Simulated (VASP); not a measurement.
Level of theory: PBEsol GGA, VASP's PBE PAW potentials (set 64) (plane waves; VASP 6.6.1).

The input files of a VASP run:

INCAR:
```
SYSTEM = CoGa
PREC = Accurate
ENCUT = 520
EDIFF = 1E-7
NELM = 100
ALGO = Normal
LREAL = .FALSE.
LASPH = .TRUE.
ISMEAR = 0
SIGMA = 0.05
GGA = PS
LMAXMIX = 4
LWAVE = .FALSE.
LCHARG = .FALSE.
LORBIT = 11
ICHARG = 11
```

### POSCAR
```
CoGa
1
    2.8410242262     0.0000000000     0.0000000000
    0.0000000000     2.8410242262     0.0000000000
    0.0000000000     0.0000000000     2.8410242262
Ga Co
1 1
Direct
  0.5000000000   0.5000000000   0.5000000000
  0.0000000000   0.0000000000   0.0000000000
```

KPOINTS:
```
k-points along high-symmetry lines
15
Line-mode
Reciprocal
  0.000000   0.000000   0.000000 ! GAMMA
  0.000000   0.500000   0.000000 ! X

  0.000000   0.500000   0.000000 ! X
  0.500000   0.500000   0.000000 ! M

  0.500000   0.500000   0.000000 ! M
  0.000000   0.000000   0.000000 ! GAMMA

  0.000000   0.000000   0.000000 ! GAMMA
  0.500000   0.500000   0.500000 ! R

  0.500000   0.500000   0.500000 ! R
  0.000000   0.500000   0.000000 ! X

  0.500000   0.500000   0.500000 ! R
  0.500000   0.500000   0.000000 ! M
```

POTCAR, in this order: Ga_d Co (PBE.64 set). Program: vasp_std. Read from the step before: CHGCAR.

The run wrote:

**OUTCAR**
```
 ion  position               nearest neighbor table
   1  0.500  0.500  0.500-   2 2.46   2 2.46   2 2.46   2 2.46   2 2.46   2 2.46   2 2.46   2 2.46
  LATTYP: Found a simple cubic cell.
 ALAT       =     2.8410242262
 Subroutine PRICEL returns:
 Original cell was already a primitive cell.
 Subroutine GETGRP returns: Found 48 space group operations
The static configuration has the point symmetry O_h .
The dynamic configuration has the point symmetry O_h .
 Subroutine INISYM returns: Found 48 space group operations
   k-points           NKPTS =     90   k-points in BZ     NKDIM =     90   number of bands    NBANDS=     15
   number of dos      NEDOS =    301   number of ions     NIONS =      2
   total plane-waves  NPLWV =  13824
   dimension x,y,z NGX =    24 NGY =   24 NGZ =   24
   dimension x,y,z NGXF=    48 NGYF=   48 NGZF=   48
   ions per type =               1   1
   PREC   = accura    normal or accurate (medium, high low for compatibility)
   ISTART =      0    job   : 0-new  1-cont  2-samecut
   ICHARG =     11    charge: 1-file 2-atom 10-const
   ISPIN  =      1    spin polarized calculation?
   LNONCOLLINEAR =      F non collinear calculations
   LSORBIT =      F    spin-orbit coupling
   INIWAV =      1    electr: 0-lowe 1-rand  2-diag
   ENCUT  =  520.0 eV  38.22 Ry    6.18 a.u.   5.28  5.28  5.28*2*pi/ulx,y,z
   NELM   =    100;   NELMIN=  2; NELMDL= -5     # of ELM steps
   EDIFF  = 0.1E-06   stopping-criterion for ELM
   LREAL  =      F    real-space projection
   NLSPLINE    = F    spline interpolate recip. space projectors
   LMAXMIX     =    4 max onsite mixed and CHGCAR
   VOSKOWN=      0    Vosko Wilk Nusair interpolation
   EDIFFG = 0.1E-05   stopping-criterion for IOM
   NSW    =      0    number of steps for IOM
   NBLOCK =      1;   KBLOCK =      1    inner block; outer block
   IBRION =     -1    ionic relax: 0-MD 1-quasi-New 2-CG
   NFREE  =      0    steps in history (QN), initial steepest desc. (CG)
   ISIF   =      2    stress and relaxation
   ISYM   =      2    0-nonsym 1-usesym 2-fastsym
   TEIN   =    0.0    initial temperature
   TEBEG  =    0.0;   TEEND  =   0.0 temperature during run
   SMASS  =  -3.00    Nose mass-parameter (am)
   PSTRESS=    0.0 pullay stress
   NELECT =      22.0000    total number of electrons
   EFERMI =   0.00;   METHOD = LEGACY
   ISMEAR =     0;   SIGMA  =   0.05  broadening in eV -4-tet -1-fermi 0-gaus
   IALGO  =     38    algorithm
   LDIAG  =      T    sub-space diagonalisation (order eigenvalues)
   IMIX   =      4    mixing-type and parameters
     AMIX     =   0.40;   BMIX     =  1.00
     AMIX_MAG =   1.60;   BMIX_MAG =  1.00
     AMIN     =   0.10
   GGA     = PS    functional components
   VOSKOWN =     0    Vosko Wilk Nusair interpolation
   LHFCALC =     F    Hartree Fock is set to
   LHFONE  =     F    Hartree Fock one center treatment
   AEXX    =    0.0000 exact exchange contribution
   IVDW    =     0    specifies the selected vdW correction
   LEPSILON=     F    determine dielectric tensor
   LRPA    =     F    only Hartree local field effects (RPA)
  energy-cutoff  :      520.00
  volume of cell :       22.93
      direct lattice vectors                 reciprocal lattice vectors
     2.841024226  0.000000000  0.000000000     0.351985735  0.000000000  0.000000000
     0.000000000  2.841024226  0.000000000     0.000000000  0.351985735  0.000000000
     0.000000000  0.000000000  2.841024226     0.000000000  0.000000000  0.351985735
 k-point     1 :   0.0000 0.0000 0.0000  plane waves:     619
 k-point     2 :   0.0000 0.0357 0.0000  plane waves:     619
 k-point     3 :   0.0000 0.0714 0.0000  plane waves:     619
 k-point     4 :   0.0000 0.1071 0.0000  plane waves:     615
 k-point     5 :   0.0000 0.1429 0.0000  plane waves:     627
 k-point     6 :   0.0000 0.1786 0.0000  plane waves:     623
 k-point     7 :   0.0000 0.2143 0.0000  plane waves:     635
 k-point     8 :   0.0000 0.2500 0.0000  plane waves:     627
 k-point     9 :   0.0000 0.2857 0.0000  plane waves:     626
 k-point    10 :   0.0000 0.3214 0.0000  plane waves:     630
 k-point    11 :   0.0000 0.3571 0.0000  plane waves:     626
...
```

### OSZICAR
```
       N       E                     dE             d eps       ncg     rms          rms(c)
DAV:   1     0.983341751965E+02    0.98334E+02   -0.11046E+04  2820   0.268E+03
DAV:   2    -0.588430094601E+01   -0.10422E+03   -0.10160E+03  2798   0.354E+02
DAV:   3    -0.105881924871E+02   -0.47039E+01   -0.46765E+01  3316   0.809E+01
DAV:   4    -0.106600687975E+02   -0.71876E-01   -0.71865E-01  3596   0.893E+00
DAV:   5    -0.106620168600E+02   -0.19481E-02   -0.19480E-02  3523   0.125E+00
DAV:   6    -0.106621123558E+02   -0.95496E-04   -0.95494E-04  3837   0.208E-01
DAV:   7    -0.106621133593E+02   -0.10036E-05   -0.10048E-05  3628   0.222E-02
DAV:   8    -0.106621133802E+02   -0.20844E-07   -0.20628E-07  2787   0.284E-03
   1 F= -.10662113E+02 E0= -.10660694E+02  d E =-.283939E-02
```

### OUTCAR
```
 val. band max:       10.1894349444   @ k =   0.2500   0.5000   0.0000

 cond. band min:      10.2129582422   @ k =   0.2143   0.5000   0.0000



 k-point     1 :       0.0000    0.0000    0.0000
  band No.  band energies     occupation
      1      -5.0286      2.00000
      2      -5.0286      2.00000
      3      -4.6394      2.00000
      4      -4.6394      2.00000
      5      -4.6394      2.00000
      6      -2.2816      2.00000
      7       7.4387      2.00000
      8       7.4387      2.00000
      9       9.3879      2.00000
     10       9.3879      2.00000
     11       9.3879      2.00000
     12      15.4589      0.00000
     13      15.4589      0.00000
     14      15.4589      0.00000
     15      21.4744      0.00000

 k-point     2 :       0.0000    0.0357    0.0000
  band No.  band energies     occupation
      1      -5.0278      2.00000
      2      -5.0248      2.00000
      3      -4.6408      2.00000
      4      -4.6408      2.00000
      5      -4.6391      2.00000
      6      -2.2568      2.00000
      7       7.4351      2.00000
      8       7.4414      2.00000
      9       9.3699      2.00000
     10       9.3699      2.00000
     11       9.3879      2.00000
     12      15.2497      0.00000
     13      15.5043      0.00000
     14      15.5043      0.00000
     15      21.4784      0.00000

 k-point     3 :       0.0000    0.0714    0.0000
  band No.  band energies     occupation
      1      -5.0254      2.00000
      2      -5.0136      2.00000
      3      -4.6449      2.00000
      4      -4.6449      2.00000
      5      -4.6381      2.00000
      6      -2.1822      2.00000
      7       7.4219      2.00000
      8       7.4493      2.00000
      9       9.3176      2.00000
     10       9.3176      2.00000
     11       9.3880      2.00000
     12      14.7069      0.00000
     13      15.6385      0.00000
     14      15.6385      0.00000
     15      21.4900      0.00000

...
```

The density is held fixed in this step, so its total energy and stress have no physical meaning.

The compound is CoGa in the CsCl type structure. It is a metal in this run: the printed band maximum and minimum are only levels next to the Fermi level at the sampled k-points, and their difference is not a band gap. It was relaxed first. The run is not spin-polarised, so no magnetic state was tried.
